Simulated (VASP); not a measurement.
# A VASP study of FePt (Tetraferroplatinum) (LDA): structure first, properties next, part 2 of 6

Aim: relax FePt (Tetraferroplatinum) with LDA, compute its properties on that cell and hold them against experiment. The start is a cell from a database of measured crystal structures.

VASP 6.6.1, plane waves and PAW; the level of theory is named at each step.

So far. Step 2 (Magnetic order: ferromagnetic): The run ends ferromagnetic with a largest moment of 2.83 μB, and the mesh shows no gap. Step 3 (Magnetic order: antiferromagnetic, q = (0, 0, 1/2)): The energy lies -5.2 meV an atom from the first pattern. The run ends antiferromagnetic with a largest moment of 2.77 μB, and the mesh shows no gap.

## Step 4: Magnetic order: antiferromagnetic, q = (1/2, 1/2, 1/2)

Level of this step: LDA, spin-polarised from an antiferromagnetic start; plane waves and PAW (Fe, Pt) (VASP).

Next, a pattern with opposite moments, which needs a doubled cell; q is given in the reciprocal vectors of the primitive cell.

Input file INCAR:

```
SYSTEM = FePt
PREC = Accurate
ENCUT = 400
EDIFF = 1E-06
NELM = 100
ISMEAR = 1
SIGMA = 0.2
LREAL = .FALSE.
ALGO = Normal
GGA = CA
NBANDS = 26
ISPIN = 2
MAGMOM = 3 -3 0 0
LASPH = .TRUE.
LMAXMIX = 4
LORBIT = 11
LWAVE = .FALSE.
LCHARG = .FALSE.
KPAR = 4
ISIF = 2
```

Input file POSCAR:

```
FePt
1.0
    5.4470000000      0.0000000000      0.0000000000
    2.7235000000      2.7235000000      0.0000000000
    2.7235000000      0.0000000000      3.7200000000
Fe Pt
2 2
Direct
    0.0000000000      0.0000000000      0.0000000000
    0.5000000000      0.0000000000      0.0000000000
    0.7500000000      0.5000000000      0.5000000000
    0.2500000000      0.5000000000      0.5000000000
```

Input file KPOINTS:

```
Automatic mesh
0
Gamma
8 8 8
0 0 0
```

PAW data sets: Fe and Pt (LDA family, release 64).

Started as:

```sh
$ mpirun -np 4 vasp_std
```

What it wrote:

```text
[... set-up lines as in an earlier step ...]
 entering main loop
       N       E                     dE             d eps       ncg     rms          rms(c)
DAV:   1     0.245998170321E+03    0.24600E+03   -0.14101E+04  6288   0.132E+03
DAV:   2    -0.165076417357E+02   -0.26251E+03   -0.24611E+03  6236   0.317E+02
DAV:   3    -0.369814234899E+02   -0.20474E+02   -0.18890E+02  7476   0.101E+02
DAV:   4    -0.376176197207E+02   -0.63620E+00   -0.62991E+00  7186   0.183E+01
DAV:   5    -0.376311946371E+02   -0.13575E-01   -0.13567E-01  7420   0.253E+00    0.236E+01
DAV:   6    -0.420587295833E+02   -0.44275E+01   -0.42164E+01  7560   0.117E+02    0.423E+01
DAV:   7    -0.340461130556E+02    0.80126E+01   -0.41281E+01  8482   0.117E+02    0.112E+01
DAV:   8    -0.339770376953E+02    0.69075E-01   -0.14129E+00  8094   0.138E+01    0.543E+00
DAV:   9    -0.338288306971E+02    0.14821E+00   -0.22584E-01  9572   0.897E+00    0.244E+00
DAV:  10    -0.338043842346E+02    0.24446E-01   -0.82823E-02  9442   0.454E+00    0.771E-01
DAV:  11    -0.338039502276E+02    0.43401E-03   -0.73370E-03  9230   0.116E+00    0.555E-01
DAV:  12    -0.338019080372E+02    0.20422E-02   -0.37135E-03  9750   0.998E-01    0.164E-01
DAV:  13    -0.338018082027E+02    0.99835E-04   -0.15604E-04  9042   0.166E-01    0.482E-02
DAV:  14    -0.338018063450E+02    0.18576E-05   -0.92464E-06  6586   0.260E-02    0.248E-02
DAV:  15    -0.338018062068E+02    0.13821E-06   -0.34205E-06  3716   0.255E-02
   1 F= -.33801806E+02 E0= -.33802488E+02  d E =0.204435E-02  mag=     0.0000
```

Elapsed: 42 s, on 4 MPI ranks of Intel Xeon Platinum 8375C at 2.90GHz (Ice Lake), shared host; peak memory 0.89 GiB; 2.7 min of CPU time.

From OUTCAR (step 4):

```text
  LATTYP: Found a body centered tetragonal cell.
 ALAT       =     3.8516106371
 C/A-ratio  =     1.9316594280

The static configuration has the point symmetry D_4h.

 Found     59 irreducible k-points:

   k-points           NKPTS =     59   k-points in BZ     NKDIM =     59   number of bands    NBANDS=     26

   dimension x,y,z NGX =    36 NGY =   28 NGZ =   30
   dimension x,y,z NGXF=    72 NGYF=   56 NGZF=   60

   ENCUT  =  400.0 eV  29.40 Ry    5.42 a.u.   8.88  6.28  7.52*2*pi/ulx,y,z

   NELECT =      36.0000    total number of electrons

 E-fermi :   8.7053

 spin component 1
 k-point     1 :       0.0000    0.0000    0.0000
  band No.  band energies     occupation
    ...
     11       6.3260      1.00000
     12       6.3260      1.00000
     13       6.5982      1.00000
     14       6.8617      1.00000
     15       7.4472      1.00000
     16       8.8450      0.04055
     17       8.9197     -0.03109
     18       9.1795     -0.00202
     19       9.2245     -0.00075
     20       9.2245     -0.00075
    ...

 k-point     2 :       0.1250    0.0000    0.0000
  band No.  band energies     occupation
    ...
     13       6.5989      1.00000
     14       6.9475      1.00000
     15       7.3801      1.00000
     16       8.4608      1.03546
     17       8.6944      0.54595
     18       8.8052      0.12999
     19       8.8748     -0.00122
     20       9.1670     -0.00261
     21       9.3577     -0.00002
     22      11.5709     -0.00000
    ...

 k-point     3 :       0.2500    0.0000    0.0000
  band No.  band energies     occupation
    ...
     14       6.9664      1.00000
     15       7.0387      1.00000
     16       7.5976      1.00000
     17       7.9850      1.00000
     18       8.5924      0.90336
     19       8.8878     -0.01352
     20       8.9163     -0.02994
     21       9.3792     -0.00001
     22      11.5269     -0.00000
     23      12.4420     -0.00000
    ...

 k-point     4 :       0.3750    0.0000    0.0000
  band No.  band energies     occupation
    ...
     15       6.8604      1.00000
     16       7.5285      1.00000
     17       7.6052      1.00000
     18       8.3680      1.01914
     19       8.5992      0.88630
     20       8.8534      0.02673
     21       9.3785     -0.00001
     22      10.1576     -0.00000
     23      12.8043      0.00000
     24      13.5056      0.00000
    ...

  Total       -5.1378087     -5.1378087     -5.2063995      0.0000000     -0.0000000      0.0000000
  in kB     -149.1628983   -149.1628983   -151.1542552      0.0000000     -0.0000000      0.0000000
  external PRESSURE =    -149.8266839 kB  Pullay stress =       0.0000000 kB

  energy-cutoff  :      400.00
  volume of cell :       55.19
      direct lattice vectors                 reciprocal lattice vectors
     5.447000000  0.000000000  0.000000000     0.183587296 -0.183587296 -0.134408602
     2.723500000  2.723500000  0.000000000     0.000000000  0.367174592  0.000000000
     2.723500000  0.000000000  3.720000000     0.000000000  0.000000000  0.268817204

 POSITION                                       TOTAL-FORCE (eV/Angst)
 -----------------------------------------------------------------------------------
      0.00000      0.00000      0.00000         0.000000     -0.000000     -0.000000
      2.72350      0.00000      0.00000        -0.000000     -0.000000     -0.000000
      6.80875      1.36175      1.86000        -0.000000     -0.000000     -0.000000
      4.08525      1.36175      1.86000         0.000000      0.000000      0.000000
 -----------------------------------------------------------------------------------
    total drift:                                0.000000      0.000000      0.000000

  FREE ENERGIE OF THE ION-ELECTRON SYSTEM (eV)
  ---------------------------------------------------
  free  energy   TOTEN  =       -33.8018062068 eV

  energy  without entropy=      -33.8038505524  energy(sigma->0) =      -33.80248766

 total charge
# of ion       s       p       d       tot
------------------------------------------
    1        0.415   0.462   6.135   7.012
    2        0.415   0.462   6.135   7.012
    3        0.717   0.668   8.024   9.408
    4        0.717   0.668   8.024   9.408
--------------------------------------------------
tot          2.263   2.259  28.318  32.840

 magnetization (x)
# of ion       s       p       d       tot
------------------------------------------
    1        0.024   0.021   2.666   2.711
    2       -0.024  -0.021  -2.666  -2.711
    3        0.000   0.000   0.000   0.000
    4        0.000   0.000   0.000   0.000
--------------------------------------------------
tot          0.000   0.000   0.000   0.000

[... 1 part as in an earlier step ...]

[... 6 further parts left out ...]
```

At this level the cell is under a tension of 15.0 GPa, so at these settings it is away from equilibrium.

This step gave:

- SCF cycles: 15
- irreducible k-points: 59
- free energy (TOTEN): -33.80 eV
- energy at zero smearing: -33.80 eV
- Fermi energy: 8.705 eV
- pressure: -14.98 GPa

Spin moment in the PAW sphere by atom:

| atom | spin moment in the PAW sphere (μB) |
| --- | --- |
| Fe1 | 2.71 |
| Fe2 | -2.71 |
| Pt3 | 0.00 |
| Pt4 | 0.00 |

The energy lies +27.8 meV an atom from the first pattern. The run ends antiferromagnetic with a largest moment of 2.71 μB, and the mesh shows no gap.

## Step 5: Magnetic order: antiferromagnetic, q = (1/2, 1/2, 0)

Next, a pattern with opposite moments, which needs a doubled cell; q is given in the reciprocal vectors of the primitive cell.

INCAR is that of step 4.

Input file POSCAR:

```
FePt
1.0
    5.4470000000      0.0000000000      0.0000000000
    2.7235000000      2.7235000000      0.0000000000
    0.0000000000      0.0000000000      3.7200000000
Fe Pt
2 2
Direct
    0.0000000000      0.0000000000      0.0000000000
    0.5000000000      0.0000000000      0.0000000000
    0.0000000000      0.5000000000      0.5000000000
    0.5000000000      0.5000000000      0.5000000000
```

Input file KPOINTS:

```
Automatic mesh
0
Gamma
8 8 6
0 0 0
```

Started as:

```sh
$ mpirun -np 4 vasp_std
```

What it wrote:

```text
[... set-up lines as in an earlier step ...]
 entering main loop
       N       E                     dE             d eps       ncg     rms          rms(c)
DAV:   1     0.244018899994E+03    0.24402E+03   -0.14020E+04  6320   0.132E+03
DAV:   2    -0.165643873648E+02   -0.26058E+03   -0.24425E+03  6366   0.318E+02
DAV:   3    -0.364937385460E+02   -0.19929E+02   -0.18368E+02  7672   0.101E+02
DAV:   4    -0.370737773960E+02   -0.58004E+00   -0.57420E+00  7370   0.175E+01
DAV:   5    -0.370861690888E+02   -0.12392E-01   -0.12382E-01  7438   0.239E+00    0.235E+01
DAV:   6    -0.422669190901E+02   -0.51808E+01   -0.43460E+01  7972   0.113E+02    0.415E+01
DAV:   7    -0.335704327391E+02    0.86965E+01   -0.39283E+01  8448   0.114E+02    0.105E+01
DAV:   8    -0.334927855060E+02    0.77647E-01   -0.14287E+00  7806   0.120E+01    0.497E+00
DAV:   9    -0.334115445838E+02    0.81241E-01   -0.17815E-01  9734   0.712E+00    0.266E+00
DAV:  10    -0.333903745417E+02    0.21170E-01   -0.48831E-02  9614   0.370E+00    0.845E-01
DAV:  11    -0.333880758408E+02    0.22987E-02   -0.43988E-03  9846   0.114E+00    0.441E-01
DAV:  12    -0.333871906184E+02    0.88522E-03   -0.24814E-03  9508   0.657E-01    0.252E-01
DAV:  13    -0.333869808502E+02    0.20977E-03   -0.29259E-04  9184   0.253E-01    0.623E-02
DAV:  14    -0.333869600151E+02    0.20835E-04   -0.30151E-05  9042   0.603E-02    0.334E-02
DAV:  15    -0.333869549664E+02    0.50487E-05   -0.16687E-05  5736   0.242E-02    0.179E-02
DAV:  16    -0.333869539586E+02    0.10078E-05   -0.10672E-06  3484   0.173E-02    0.976E-03
DAV:  17    -0.333869538764E+02    0.82212E-07   -0.82584E-07  3346   0.766E-03
   1 F= -.33386954E+02 E0= -.33380727E+02  d E =-.186796E-01  mag=    -0.0000
```

Wall time 39 s (4 MPI ranks); peak memory 0.85 GiB.

Parts of OUTCAR (step 5):

```text
   k-points           NKPTS =     60   k-points in BZ     NKDIM =     60   number of bands    NBANDS=     26

   ENCUT  =  400.0 eV  29.40 Ry    5.42 a.u.   8.88  6.28  6.07*2*pi/ulx,y,z

   NELECT =      36.0000    total number of electrons

 E-fermi :   8.7401

 spin component 1
 k-point     1 :       0.0000    0.0000    0.0000
  band No.  band energies     occupation
    ...
     11       7.1958      1.00000
     12       7.2338      1.00000
     13       8.2281      1.00088
     14       8.4005      1.01865
     15       8.4005      1.01865
     16       9.1674     -0.00501
     17       9.2758     -0.00050
     18       9.4084     -0.00001
     19       9.5158     -0.00000
     20       9.9787     -0.00000
    ...

 k-point     2 :       0.1250    0.0000    0.0000
  band No.  band energies     occupation
    ...
     12       7.2224      1.00000
     13       7.9236      1.00000
     14       8.0578      1.00001
     15       8.1748      1.00024
     16       8.3976      1.01801
     17       9.1321     -0.00908
     18       9.2239     -0.00165
     19       9.3637     -0.00005
     20       9.5355     -0.00000
     21       9.5598     -0.00000
    ...

  Total       -4.9339927     -4.9339927     -5.8600843      0.0000000     -0.0000000      0.0000000
  in kB     -143.2456329   -143.2456329   -170.1322917      0.0000000     -0.0000000      0.0000000
  external PRESSURE =    -152.2078525 kB  Pullay stress =       0.0000000 kB

 POSITION                                       TOTAL-FORCE (eV/Angst)
 -----------------------------------------------------------------------------------
      0.00000      0.00000      0.00000        -0.000000     -0.000000     -0.000000
      2.72350      0.00000      0.00000         0.000000      0.000000     -0.000000
      1.36175      1.36175      1.86000        -0.000000     -0.000000      0.000000
      4.08525      1.36175      1.86000         0.000000     -0.000000      0.000000
 -----------------------------------------------------------------------------------
    total drift:                                0.000000      0.000000     -0.000000

  FREE ENERGIE OF THE ION-ELECTRON SYSTEM (eV)
  ---------------------------------------------------
  free  energy   TOTEN  =       -33.3869538764 eV

  energy  without entropy=      -33.3682743150  energy(sigma->0) =      -33.38072736

 magnetization (x)
# of ion       s       p       d       tot
------------------------------------------
    1        0.016   0.038   2.441   2.495
    2       -0.016  -0.038  -2.441  -2.495
    3        0.000   0.000   0.000   0.000
    4        0.000   0.000   0.000   0.000
--------------------------------------------------
tot          0.000   0.000   0.000   0.000

[... 1 part as in an earlier step ...]

[... 15 further parts left out ...]
```

At this level the cell is under a tension of 15.2 GPa, so at these settings it is away from equilibrium.

Numbers from this step:

```yaml
scf_cycles: 17
irreducible_k_points: 60
free_energy_toten: -33.39 eV
energy_at_zero_smearing: -33.38 eV
fermi_energy: 8.740 eV
pressure: -15.22 GPa
```

Spin moment in the PAW sphere by atom:

| atom | spin moment in the PAW sphere (μB) |
| --- | --- |
| Fe1 | 2.50 |
| Fe2 | -2.50 |
| Pt3 | 0.00 |
| Pt4 | 0.00 |

The energy lies +133.2 meV an atom from the first pattern. The run ends antiferromagnetic with a largest moment of 2.50 μB, and the mesh shows no gap.

## Step 6: The orders side by side

This step: collinear orders at LDA; plane waves and PAW (VASP 6.6.1).

Derived from the runs above.

Patterns, by row:

| start | atoms | energy less that of the first (meV/atom) | largest site moment (μB) | end state |
| --- | --- | --- | --- | --- |
| ferromagnetic | 2 | 0 | 2.83 | ferromagnetic |
| antiferromagnetic, q = (0, 0, 1/2) | 4 | -5.2 | 2.77 | antiferromagnetic |
| antiferromagnetic, q = (1/2, 1/2, 1/2) | 4 | 27.8 | 2.71 | antiferromagnetic |
| antiferromagnetic, q = (1/2, 1/2, 0) | 4 | 133.2 | 2.5 | antiferromagnetic |

The session goes on in the lowest magnetic state found: antiferromagnetic, q = (0, 0, 1/2). The next one lies 5.2 meV an atom higher.

[end of part 2 of 6]

[Lines on the potential files, build, host, timing and source positions are cut from VASP's logs without a mark.]

[Logs are printed without paths, hosts, clocks, repeated set-up lines and the standing remarks that a program may print on its own settings, such as how far it seeks lower states.]

[Hosts, paths, dates, database ids (printed as entryN), source tags and the programs' standing remarks are cut or masked in the printed files.]

[A measured line is paired with the nearest computed mode of its activity, which favours agreement.]

[In band tables of VASP the shares of atoms and orbitals are scaled to a sum of 1 inside the atoms' spheres.]
